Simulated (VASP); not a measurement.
Method: PBE GGA, VASP's PBE PAW potentials (set 64) (plane waves; VASP 6.6.1).

Input for VASP

File POSCAR:
```
WSi2
1
   -1.6287540000     1.6287540000     3.9729420000
    1.6287540000    -1.6287540000     3.9729420000
    1.6287540000     1.6287540000    -3.9729420000
Si W
2 1
Direct
  0.6833990000   0.6667730000   0.0214320000
  0.3217460000   0.3372310000  -0.0135000000
 -0.0051450000  -0.0040040000  -0.0079330000
```

INCAR:
```
# general
SYSTEM   =  WSi2
PREC     =  Accurate
ENCUT    =  300
LREAL    =  F
LASPH    =  T   # aspherical one-centre terms

# electronic loop
EDIFF    =  1E-6   # SCF stop (eV)
NELM     =  100
ALGO     =  Normal   # blocked Davidson
LMAXMIX  =  6   # l cut-off of mixed one-centre charges

# smearing
ISMEAR   =  0   # Gaussian
SIGMA    =  0.05   # width (eV)

# functional
GGA      =  PE

# ions
ISIF     =  2   # forces and stress, cell fixed

# output
LWAVE    =  F
LCHARG   =  F
```

### KPOINTS
```
Regular mesh
0
Gamma
14 14 14
```

POTCAR, in this order: Si W_sv (PBE.64 set). Program: vasp_std.

The run wrote:

**OSZICAR**
```
       N       E                     dE             d eps       ncg     rms          rms(c)
DAV:   1     0.877709153180E+02    0.87771E+02   -0.81642E+03 41670   0.100E+03
DAV:   2    -0.230095508416E+02   -0.11078E+03   -0.10925E+03 49113   0.275E+02
DAV:   3    -0.256349048066E+02   -0.26254E+01   -0.25744E+01 54917   0.402E+01
DAV:   4    -0.256527522034E+02   -0.17847E-01   -0.17839E-01 47910   0.377E+00
DAV:   5    -0.256529690999E+02   -0.21690E-03   -0.21689E-03 55126   0.390E-01    0.235E+01
DAV:   6    -0.248553795401E+02    0.79759E+00   -0.52213E+00 50163   0.163E+01    0.766E+00
DAV:   7    -0.247703625633E+02    0.85017E-01   -0.38978E-01 47125   0.358E+00    0.445E+00
DAV:   8    -0.247455547652E+02    0.24808E-01   -0.57855E-02 53943   0.208E+00    0.311E-01
DAV:   9    -0.247451387911E+02    0.41597E-03   -0.15595E-03 49281   0.309E-01    0.185E-01
DAV:  10    -0.247450585409E+02    0.80250E-04   -0.36662E-04 51395   0.184E-01    0.360E-02
DAV:  11    -0.247450514679E+02    0.70730E-05   -0.42439E-05 51507   0.514E-02    0.150E-02
DAV:  12    -0.247450513935E+02    0.74417E-07   -0.18673E-06 35171   0.963E-03
   1 F= -.24745051E+02 E0= -.24744955E+02  d E =-.192385E-03
```

**OUTCAR**
```
------------------------ aborting loop because EDIFF is reached ----------------------------------------
  FORCE on cell =-STRESS in cart. coord.  units (eV):
  Direction    XX          YY          ZZ          XY          YZ          ZX
  --------------------------------------------------------------------------------------
  Total       -1.3155982     -1.3788764     -1.6789708      0.0280958     -0.1553759     -0.0048174
  in kB      -49.9977706    -52.4025845    -63.8073211      1.0677477     -5.9048793     -0.1830780
  external PRESSURE =     -55.4025587 kB  Pullay stress =       0.0000000 kB
  volume of cell :       42.16
      direct lattice vectors                 reciprocal lattice vectors
    -1.628754000  1.628754000  3.972942000     0.000000000  0.306983129  0.125851321
     1.628754000 -1.628754000  3.972942000     0.306983129  0.000000000  0.125851321
     1.628754000  1.628754000 -3.972942000     0.306983129  0.306983129  0.000000000
 POSITION                                       TOTAL-FORCE (eV/Angst)
 -----------------------------------------------------------------------------------
      0.00783      0.06199      5.27901        -0.099994     -0.638079      0.085329
      1.63199      1.58154     -1.30123        -0.054849      0.446152     -0.135231
      1.61769      1.61397      3.96811         0.154843      0.191927      0.049902
 -----------------------------------------------------------------------------------
    total drift:                               -0.000063     -0.000077     -0.000016
  FREE ENERGIE OF THE ION-ELECTRON SYSTEM (eV)
  ---------------------------------------------------
  free  energy   TOTEN  =       -24.7450513935 eV

  energy  without entropy=      -24.7448590086  energy(sigma->0) =      -24.74495520
```
(Selected blocks of OUTCAR.)

At this cut-off the stress carries a Pulay error, which pulls relaxed volumes low.

The structure is a typed WSi2 crystal. The cell was not relaxed at this level, atoms are displaced from their ideal sites.
